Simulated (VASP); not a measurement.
VASP runs on HfO2 (space group P4_2/nmc) share one base input (PBE GGA, plane waves, VASP's PBE PAW potentials (set 64)) and change the settings named in each case.

**KPOINTS**
```
Automatic mesh
0
Gamma
8 8 5
0 0 0
```

File POSCAR:
```
HfO2
1
    3.5334700000     0.0000000000     0.0000000000
    0.0000000000     3.5334700000     0.0000000000
    0.0000000000     0.0000000000     5.1361740000
Hf O
2 4
Direct
  0.5000000000   0.5000000000   0.5000000000
  0.0000000000   0.0000000000   0.0000000000
  0.0000000000   0.5000000000   0.6972100000
  0.0000000000   0.5000000000   0.1972100000
  0.5000000000   0.0000000000   0.8027900000
  0.5000000000   0.0000000000   0.3027900000
```

**INCAR**
```
# general
SYSTEM  = HfO2
PREC    = Accurate
ENCUT   = 400
LREAL   = .FALSE.   # projection in real space or not
LASPH   = .TRUE.

# electronic loop
EDIFF   = 1E-6
NELM    = 100   # most electronic steps
ALGO    = Normal   # blocked Davidson
LMAXMIX = 6   # l cut-off of mixed one-centre charges

# smearing
ISMEAR  = -1   # Fermi-Dirac
SIGMA   = 0.01   # width (eV)

# functional
GGA     = PE   # PBE

# ions
ISIF    = 2   # forces and stress, cell fixed

# output
LWAVE   = .FALSE.
LCHARG  = .FALSE.
```

POTCAR, in this order: Hf_pv O (PBE.64 set). Program: vasp_std.

```
change                                                                                                                                                              E(σ→0) (eV/atom)  pressure (GPa)  largest force (eV/Å)
------------------------------------------------------------------------------------------------------------------------------------------------------------------  ----------------  --------------  --------------------
base run                                                                                                                                                                    -10.1105            6.34                 0.210
GGA = PS                                                                                                                                                                         ___             ___                   ___
GGA_COMPAT = .FALSE., LNONCOLLINEAR = .TRUE., LSORBIT = .TRUE., MAGMOM = 0.0 0.0 0.0 0.0 0.0 0.0 0.0 0.0 0.0 0.0 0.0 0.0 0.0 0.0 0.0 0.0 0.0 0.0, program vasp_ncl          -10.3191            6.38                 0.198
KPOINTS 1×1×1 Γ-centred mesh                                                                                                                                                 -9.9754           -2.65                 1.127
LDAU = .TRUE., LDAUJ = 0 0, LDAUL = 2 -1, LDAUTYPE = 2, LDAUU = 4.0 0                                                                                                            ___             ___                   ___
```

### Question
Some entries are withheld; supply them.

### Answer

- LDAU = .TRUE., LDAUJ = 0 0, LDAUL = 2 -1, LDAUTYPE = 2, LDAUU = 4.0 0, E(σ→0) (eV/atom): -9.2877
- LDAU = .TRUE., LDAUJ = 0 0, LDAUL = 2 -1, LDAUTYPE = 2, LDAUU = 4.0 0, pressure (GPa): 19.51
- LDAU = .TRUE., LDAUJ = 0 0, LDAUL = 2 -1, LDAUTYPE = 2, LDAUU = 4.0 0, largest force (eV/Å): 0.840
- GGA = PS, E(σ→0) (eV/atom): -10.5765
- GGA = PS, pressure (GPa): -2.03
- GGA = PS, largest force (eV/Å): 0.174

Energies of different potentials or functionals have different zeros.   At this cut-off the pressure may carry a Pulay error.

The structure comes from a computed database's HfO2 entry; how it stands against other phases isn't given here. The cell was not relaxed at this level, forces remain on its atoms, its lattice was scaled by up to 2.5 %.
